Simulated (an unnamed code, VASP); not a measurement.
# AlN (V_N-V_Al): VASP beside the unnamed code, part 2 of 3

Wanted: the spread between two codes on one cell, functional and k mesh. Of the first pair: The cell is taken from a series of runs on this material, whose earlier steps may have relaxed, scaled, displaced or heated it; both programs get it as it stands.

VASP 6.6.1 and the unnamed code.

So far. Step 3 (VASP: single point, PBEsol, pair 1): The run ends at a pressure of 3.86 GPa, with forces up to 0.50 eV/Å.

## 5. The unnamed code: single point, PBEsol, pair 2

Level of this step: the unnamed code beside VASP: Kohn-Sham DFT, plane waves, PBEsol (unnamed code).

A single point takes one fixed geometry, so differences don't come from the geometry; what else differs is listed under the comparison.

The cell is taken from a series of runs on this material, whose earlier steps may have relaxed, scaled, displaced or heated it; both programs get it as it stands.

input.yaml reads:

```yaml
crystal:
  checkpoint: "../qm2_M2.relax.run"
  host: checkpoint
total_charge: -2
basis:
  ecutwfc: 420
  xc_grid: 2
hamiltonian:
  xc: pbesol
  pseudopotentials: { kind: paw, paw: { folder: soft_1 }, xc_functional: pbe }
kpoints:
  mp_grid: { grid: [2, 2, 2], shift: [0.5, 0.5, 0.5] }
magnetization:
  spin_polarized: true
  initial_magnetization: 2
  spin_locking: { lock_magnetization: hard }
scf:
  occupations: { method: fermi_dirac, width: 0.01 }
  max_iter: 80
output:
  forces: true
  eigenvalues: true
  charged_corrections:
    epsilon: 4.64
    static_epsilon: 8.51
    defect_position: [0.375, 0.375, 0.541667]
checkpoint:
  write: "../qm2_M2.pbesol.run"
  compress: false
  write_wavefunctions: false
  write_every: 100000
```

The run is started by

```
$ dft run input.yaml --threads 4 --pin off --max-ram 7536MiB --backend cpu --events-out ev --progress --plain --runs-dir out
```

Numbers of over 12 decimals in the logs are rounded to 6 here.

What it wrote:

```text
[...]
Crystal: 52 atoms, lattice volume = 563.102 Å³
Basis set: ecut = 420 eV, 10969 PW (Γ), exchange–correlation on 128×128×128 points (8 copies of the dense FFT grid, shifted against one another)
Bands: 158, of which v1, the nominal top of the filled ones, is band 105 counted from 1 (104 counted from 0)
Symmetry: 1 space group operations
[...]
k-points: 4 of 8 (time reversal used)
[...]
Starting moments: Σ|m| = 2 μB on 2 of 52 sites
[...]
max |Σ_I F_I| component: 8.40e-6 eV/Å
[...]
E_corr1          = +2.170906  (monopole, q²α_M/2εL)
[...]
--- Band table (eV; the first three rows and the last of 8) ---
  k-point 0 ↑: bands = [... 101 lower, 6.2576, 6.7133, 7.1238, 7.2153, 9.7551, 10.7024, 10.7840, 11.0029, ... 49 higher]
  k-point 1 ↑: bands = [... 101 lower, 6.1535, 7.0503, 7.1501, 7.2314, 9.6699, 10.4306, 10.7665, 10.8413, ... 49 higher]
  k-point 2 ↑: bands = [... 101 lower, 6.2761, 6.5685, 7.1986, 7.2593, 9.7295, 10.2450, 10.5634, 11.0731, ... 49 higher]
  k-point 3 ↓: bands = [... 101 lower, 6.5232, 7.0900, 7.5712, 7.6649, 10.0529, 10.5423, 10.6873, 11.1553, ... 49 higher]
```

Wall time 1.7 min (4 threads of Arm Neoverse N1, shared host); peak memory 2.1 GiB.

## 6. VASP: single point, PBEsol, pair 2

The same cell, functional, mesh and smearing now go to VASP, with its own data sets.

INCAR reads:

```
SYSTEM = AlN
PREC = Accurate
ENCUT = 520
EDIFF = 1E-06
NELM = 200
ISMEAR = -1
SIGMA = 0.01
LREAL = Auto
ALGO = Normal
GGA = PS
NELECT = 210
NBANDS = 144
ISPIN = 2
MAGMOM = 0 0 0 0 0 0 0 0 0 0 0 0 0 0.02 0 0.02 0 0 0 0 0 0.02 0 0 0 0 -0 0 0 -0 0.01 0.29 0 0 0 -0 0.01 0.19 0.02 0.1 0.02 0.02 0.02 0 0 0 0.03 0.02 0.03 0 -0 0.05
LORBIT = 11
LWAVE = .FALSE.
LCHARG = .FALSE.
ISIF = 2
ISYM = 0
NUPDOWN = 2
LASPH = .TRUE.
GGA_COMPAT = .FALSE.
KPAR = 4
```

POSCAR reads:

```
AlN
1.0
    0.0000000000      6.5541898631      6.5541898631
    6.5541898631      0.0000000000      6.5541898631
    6.5541898631      6.5541898631      0.0000000000
Al N
26 26
Direct
    0.9996059740      0.9994827545      0.9994472566
    0.9994660611      0.9994583486      0.3337739265
    0.9989734429      0.9994922637      0.6668494643
    0.9995914531      0.3312655665      0.0015810857
    0.0006780999      0.3318437305      0.3337754507
    0.0001768801      0.3318125562      0.6652016219
    0.9995592143      0.6656317597      0.9994344629
    0.0019635380      0.6649154361      0.3334568274
    0.0031988216      0.6675439282      0.6644158353
    0.3328399191      0.0007231637      0.9973727759
    0.3320610979      0.0007864554      0.3333098728
    0.3336060590      0.0007196348      0.6661428238
    0.3350407315      0.3348784402      0.9917972300
    0.3375675420      0.3365930894      0.3326206047
    0.3340537611      0.6658843197      0.9977829594
    0.3530703219      0.6501638547      0.3313261093
    0.3349133625      0.6618638798      0.6684710676
    0.6652505299      0.9997080389      0.9992477944
    0.6648867023      0.0018139266      0.3335177557
    0.6630790635      0.0048549010      0.6654558218
    0.6656231798      0.3335923054      0.9982833360
    0.6495081977      0.3525035665      0.3321538809
    0.6606595398      0.3347700506      0.6685638021
    0.6635656865      0.6639616413      0.0045485130
    0.6618960568      0.6619900046      0.3333885670
    0.6656838301      0.6663304262      0.6666217564
    0.0823100757      0.0821272638      0.0846151450
    0.0829517412      0.0829746644      0.4169516941
    0.0826373881      0.0825450731      0.7498655965
    0.0825179727      0.4156574865      0.0843636255
    0.0851699670      0.4152526806      0.4161211255
    0.0548828283      0.4256462886      0.7591985897
    0.0828309748      0.7494183864      0.0831119121
    0.0897648182      0.7460998003      0.4153952358
    0.0827071810      0.7509371939      0.7506171771
    0.4155261635      0.0826743691      0.0840389617
    0.4154562753      0.0846733361      0.4159059450
    0.4231126971      0.0607897363      0.7568538713
    0.4160673221      0.4159798507      0.0826842132
    0.4233298477      0.4247125530      0.7547635105
    0.4143976811      0.7509500688      0.0806071029
    0.4125667773      0.7548220774      0.4196791555
    0.4161471273      0.7515219811      0.7486235367
    0.7495620009      0.0825920236      0.0830274633
    0.7464509334      0.0894006382      0.4151978621
    0.7504238170      0.0828865299      0.7504970148
    0.7509236770      0.4144134879      0.0805221595
    0.7546851734      0.4125118562      0.4198787832
    0.7514272017      0.4162541126      0.7489195682
    0.7506092555      0.7505709176      0.0823443533
    0.7503948215      0.7500219545      0.4151027128
    0.7508269956      0.7502496316      0.7499157549
```

KPOINTS reads:

```
Points of the shifted mesh
8
Reciprocal
 0.2500000000  0.2500000000  0.2500000000 1
 0.2500000000  0.2500000000  0.7500000000 1
 0.2500000000  0.7500000000  0.2500000000 1
 0.2500000000  0.7500000000  0.7500000000 1
 0.7500000000  0.2500000000  0.2500000000 1
 0.7500000000  0.2500000000  0.7500000000 1
 0.7500000000  0.7500000000  0.2500000000 1
 0.7500000000  0.7500000000  0.7500000000 1
```

Potentials, in the order of the species: Al and N (PBE family, release 64).

The run is started by

```
$ mpirun -np 8 vasp_std
```

What it wrote:

```text
[banner, memory and clock lines left out]
running    8 mpi-ranks, on    1 nodes
[...]
[... a notice as in an earlier step ...]

 [... a notice as in an earlier step ...]

 LDA part: xc-table for (Slater+PW92), standard interpolation
 POSCAR, INCAR and KPOINTS ok, starting setup
[...]
entering main loop
       N       E                     dE             d eps       ncg     rms          rms(c)
DAV:   1     0.884283308762E+03    0.88428E+03   -0.96810E+04  4608   0.131E+03
DAV:   2    -0.345594693638E+03   -0.12299E+04   -0.11705E+04  5728   0.266E+02
DAV:   3    -0.441542700961E+03   -0.95948E+02   -0.95073E+02  5560   0.778E+01
DAV:   4    -0.443107850830E+03   -0.15651E+01   -0.15602E+01  5440   0.108E+01
DAV:   5    -0.443142150345E+03   -0.34300E-01   -0.34275E-01  5672   0.156E+00BRMIX: very serious problems
 the old and the new charge density differ
 old charge density:   208.00000 new  210.00000
BRMIX: very serious problems
 the old and the new charge density differ
 old charge density:   208.00000 new  210.00000
BRMIX: very serious problems
 the old and the new charge density differ
 old charge density:   208.00000 new  210.00000
BRMIX: very serious problems
 the old and the new charge density differ
 old charge density:   208.00000 new  210.00000
    0.432E+01
DAV:   6    -0.382855172364E+03    0.60287E+02   -0.24553E+02  5296   0.341E+01    0.165E+01
DAV:   7    -0.382652310495E+03    0.20286E+00   -0.98126E+00  5128   0.798E+00    0.109E+01
DAV:   8    -0.382227638859E+03    0.42467E+00   -0.16978E+00  5712   0.431E+00    0.661E+00
DAV:   9    -0.382129072221E+03    0.98567E-01   -0.61700E-01  5616   0.267E+00    0.192E+00
[...]
DAV:  17    -0.382117465375E+03    0.87748E-05   -0.58717E-05  5552   0.237E-02    0.200E-02
DAV:  18    -0.382117464471E+03    0.90384E-06   -0.17033E-05  5176   0.104E-02    0.116E-02
DAV:  19    -0.382117463812E+03    0.65913E-06   -0.30928E-06  4048   0.569E-03
   1 F= -.38211746E+03 E0= -.38211724E+03  d E =-.446919E-03  mag=     2.0000
```

From OUTCAR (step 6):

```text
 POSITION                                       TOTAL-FORCE (eV/Angst)
 -----------------------------------------------------------------------------------
     13.10137     13.10217     13.10241         0.029472      0.018623      0.089324
      8.73826      8.73831     13.10133        -0.007903      0.015305     -0.053954
     10.92152     10.91812     13.09832         0.071015      0.082348      0.071621
      2.18154      6.56187      8.72269        -0.211386     -0.220156      0.192123
      4.36259      2.19207      2.17941        -0.089700      0.113087      0.087340
      6.53462      4.36102      2.17592         0.260572      0.295629      0.175701
     10.91316     13.10178     10.91398         0.020792      0.034099      0.072848
      6.54352      2.19841      4.37085         0.086775      0.040405      0.086524
      8.72992      4.37567      4.39618        -0.056054      0.090675     -0.376151
      6.54171      8.71847      2.18624        -0.001422     -0.074893      0.031171
      2.18973      4.36097      2.18155         0.118558     -0.100235      0.055259
      4.37074      6.55254      2.19123         0.192332      0.004793      0.019470
      8.69528      8.69635      4.39078         0.278257      0.249824     -0.377922
      4.38615      4.39254      4.41858        -0.015804     -0.044920      0.014785
[...]
-----------------------------------------------------------------------------------
    total drift:                                0.006170     -0.006625     -0.013916

  FREE ENERGIE OF THE ION-ELECTRON SYSTEM (eV)
  ---------------------------------------------------
  free  energy   TOTEN  =      -382.1174638117 eV

  energy  without entropy=     -382.1170168927  energy(sigma->0) =     -382.11724035

 magnetization (x)
# of ion       s       p       d       tot
------------------------------------------
    1        0.000   0.001   0.000   0.002
    2        0.000   0.003   0.000   0.003
    3       -0.000   0.001   0.000   0.001
    4       -0.001  -0.000   0.000  -0.001
    5        0.001   0.004   0.000   0.006
    6       -0.001  -0.001   0.000  -0.002
    7        0.000   0.002   0.000   0.002
    8       -0.000   0.001   0.000   0.001
    9       -0.001   0.000   0.000  -0.001
   10       -0.001   0.001   0.000   0.000
   11        0.001   0.004   0.000   0.006
   12       -0.001  -0.000   0.000  -0.001
   13        0.000   0.002   0.000   0.002
[...]
--------------------------------------------------
tot          0.084   0.836   0.000   0.921
```

The run ends at a pressure of 6.78 GPa, with forces up to 0.53 eV/Å.

## 7. Side by side

Compared:

```csv
quantity,unnamed code,VASP,difference
"total moment, fixed by the input (μB)",2.00,2.00,0.00
moment on N32 (μB),0.29,0.28,+0.01
moment on N38 (μB),0.19,0.19,0.00
moment on N40 (μB),0.10,0.10,0.00
moment on N52 (μB),0.05,0.05,0.00
```

Forces on 7 of the 52 atoms, those with the largest forces and the largest differences (eV/Å; atoms numbered as in POSCAR):

```csv
atom,"unnamed code x, y, z","VASP x, y, z"
Al13,"0.269, 0.241, -0.363","0.278, 0.250, -0.378"
Al16,"0.250, -0.392, -0.229","0.248, -0.396, -0.233"
Al17,"0.361, -0.339, 0.135","0.372, -0.352, 0.139"
Al22,"-0.405, 0.220, -0.191","-0.410, 0.219, -0.197"
Al23,"-0.274, 0.390, 0.188","-0.287, 0.403, 0.192"
Al24,"-0.262, -0.208, 0.309","-0.267, -0.213, 0.309"
Al25,"0.201, 0.216, 0.382","0.202, 0.218, 0.385"
```

The forces differ by 4.3 meV/Å r.m.s., which is 2.7 % of the r.m.s. force of 0.158 eV/Å (both taken over all components). The cell carries a charge of -2 e against a uniform background, so its pressure also hangs on how the neutralising background is counted, and in a defect's cell a gap may be the spacing between its levels.

## 8. The unnamed code: relaxation, r2SCAN

The two programs are compared at the cell with which this relaxation starts, whose forces are those of its first step.

The structure compared here is the start of the unnamed-code relaxation; VASP solves that cell, so the two are compared at the walk's first step.

input.yaml reads:

```yaml
crystal:
  lattice:
    - [0.0, 6.55418986, 6.55418986]
    - [6.55418986, 0.0, 6.55418986]
    - [6.55418986, 6.55418986, 0.0]
  atoms:
    - { symbol: Al, position: [0.0, 0.0, 0.0] }
    - { symbol: "N", position: [0.08333333, 0.08333333, 0.08333333] }
    - { symbol: Al, position: [0.0, 0.0, 0.33333333] }
    - { symbol: "N", position: [0.08333333, 0.08333333, 0.41666667] }
    - { symbol: Al, position: [0.0, 0.0, 0.66666667] }
    - { symbol: "N", position: [0.08333333, 0.08333333, 0.75] }
    - { symbol: Al, position: [0.0, 0.33333333, 0.0] }
    - { symbol: "N", position: [0.08333333, 0.41666667, 0.08333333] }
    - { symbol: Al, position: [0.0, 0.33333333, 0.33333333] }
    - { symbol: "N", position: [0.08333333, 0.41666667, 0.41666667] }
    - { symbol: Al, position: [0.0, 0.33333333, 0.66666667] }
    - { symbol: "N", position: [0.08333333, 0.41666667, 0.75] }
    - { symbol: Al, position: [0.0, 0.66666667, 0.0] }
    - { symbol: "N", position: [0.08333333, 0.75, 0.08333333] }
    - { symbol: Al, position: [0.0, 0.66666667, 0.33333333] }
    - { symbol: "N", position: [0.08333333, 0.75, 0.41666667] }
    - { symbol: Al, position: [0.0, 0.66666667, 0.66666667] }
    - { symbol: "N", position: [0.08333333, 0.75, 0.75] }
    - { symbol: Al, position: [0.33333333, 0.0, 0.0] }
    - { symbol: "N", position: [0.41666667, 0.08333333, 0.08333333] }
    - { symbol: Al, position: [0.33333333, 0.0, 0.33333333] }
    - { symbol: "N", position: [0.41666667, 0.08333333, 0.41666667] }
    - { symbol: Al, position: [0.33333333, 0.0, 0.66666667] }
    - { symbol: "N", position: [0.41666667, 0.08333333, 0.75] }
    - { symbol: Al, position: [0.33333333, 0.33333333, 0.0] }
    - { symbol: "N", position: [0.41666667, 0.41666667, 0.08333333] }
    - { symbol: Al, position: [0.33333333, 0.33333333, 0.33333333] }
    - { symbol: "N", position: [0.41666667, 0.41666667, 0.75] }
    - { symbol: Al, position: [0.33333333, 0.66666667, 0.0] }
    - { symbol: "N", position: [0.41666667, 0.75, 0.08333333] }
    - { symbol: Al, position: [0.33333333, 0.66666667, 0.33333333] }
    - { symbol: "N", position: [0.41666667, 0.75, 0.41666667] }
    - { symbol: Al, position: [0.33333333, 0.66666667, 0.66666667] }
    - { symbol: "N", position: [0.41666667, 0.75, 0.75] }
    - { symbol: Al, position: [0.66666667, 0.0, 0.0] }
    - { symbol: "N", position: [0.75, 0.08333333, 0.08333333] }
    - { symbol: Al, position: [0.66666667, 0.0, 0.33333333] }
    - { symbol: "N", position: [0.75, 0.08333333, 0.41666667] }
    - { symbol: Al, position: [0.66666667, 0.0, 0.66666667] }
    - { symbol: "N", position: [0.75, 0.08333333, 0.75] }
    - { symbol: Al, position: [0.66666667, 0.33333333, 0.0] }
    - { symbol: "N", position: [0.75, 0.41666667, 0.08333333] }
    - { symbol: Al, position: [0.66666667, 0.33333333, 0.33333333] }
    - { symbol: "N", position: [0.75, 0.41666667, 0.41666667] }
    - { symbol: Al, position: [0.66666667, 0.33333333, 0.66666667] }
    - { symbol: "N", position: [0.75, 0.41666667, 0.75] }
    - { symbol: Al, position: [0.66666667, 0.66666667, 0.0] }
    - { symbol: "N", position: [0.75, 0.75, 0.08333333] }
    - { symbol: Al, position: [0.66666667, 0.66666667, 0.33333333] }
    - { symbol: "N", position: [0.75, 0.75, 0.41666667] }
    - { symbol: Al, position: [0.66666667, 0.66666667, 0.66666667] }
    - { symbol: "N", position: [0.75, 0.75, 0.75] }
  host:
    repeats: [3, 3, 3]
    atoms:
      - { symbol: Al, position: [0.0, 0.0, 0.0] }
      - { symbol: "N", position: [0.25, 0.25, 0.25] }
total_charge: 2
basis:
  ecutwfc: 500
  xc_grid: 2
hamiltonian:
  xc: r2scan
  pseudopotentials: { kind: paw, paw: { folder: soft_1 } }
kpoints:
  mp_grid: { grid: [1, 1, 1], shift: [0.25, 0.25, 0.25] }
scf:
  occupations: { method: fixed }
  max_iter: 80
output:
  forces: true
  charged_corrections:
    epsilon: 4.64
    static_epsilon: 8.51
    defect_position: [0.375, 0.375, 0.541667]
relax:
  f_tol: 0.02
  max_steps: 80
  random_displacement: { amplitude: 0.05, seed: 3567 }
checkpoint:
  write: "../qp2.relax.run"
  compress: false
  write_wavefunctions: true
  write_every: 100000
```

The run is started by

```
$ dft run input.yaml --threads 4 --pin off --max-ram 7536MiB --backend cpu --events-out ev --progress --plain --runs-dir out
```

What it wrote:

```text
[...]
Crystal: 52 atoms, lattice volume = 563.102 Å³
Basis set: ecut = 500 eV, 14331 PW (Γ), exchange–correlation on 144×144×144 points (8 copies of the dense FFT grid, shifted against one another)
Bands: 155, of which v1, the nominal top of the filled ones, is band 103 counted from 1 (102 counted from 0)
Symmetry: 1 space group operations
k-points: 1
[...]
SCF iter   1: F=—  HF=-24176.329353 eV  |F-HF|=—  |Δ(HF+E_count)|=         —  Δρ=1.44e-1  dr2=1.54e2  dr2_τ=1.50e1  ethr=3.10e-3  ⟨swp⟩=5.0  Hψ=509  notcnv=0  defer=50
[...]
- { symbol: Al, position: [-0.00174875, 0.668696, 0.332205] }
    - { symbol: N, position: [0.081982, 0.750878, 0.417792] }
[...]
- { symbol: Al, position: [0.664429, 0.333276, 0.670427] }
    - { symbol: N, position: [0.752137, 0.415430, 0.751183] }
    - { symbol: Al, position: [0.668757, 0.665941, 0.00131493] }
    - { symbol: N, position: [0.749387, 0.750650, 0.084481] }
    - { symbol: Al, position: [0.667143, 0.669336, 0.332273] }
    - { symbol: N, position: [0.749577, 0.750260, 0.418418] }
    - { symbol: Al, position: [0.667739, 0.663891, 0.668350] }
    - { symbol: N, position: [0.751900, 0.746418, 0.752503] }
```

Run time: 2.2 min. Hardware: 4 threads of Arm Neoverse N1, shared host; peak memory 1.1 GiB.

[end of part 2 of 3]

[Lines on the potential files, build, host, timing and source positions are cut from VASP's logs without a mark.]

[Logs are printed without paths, hosts, clocks, repeated set-up lines and the standing remarks that a program may print on its own settings, such as how far it seeks lower states.]

[Hosts, paths, dates, database ids (printed as entryN), source tags and the programs' standing remarks are cut or masked in the printed files.]

[VASP runs that did not converge can be left out without a line of their own.]
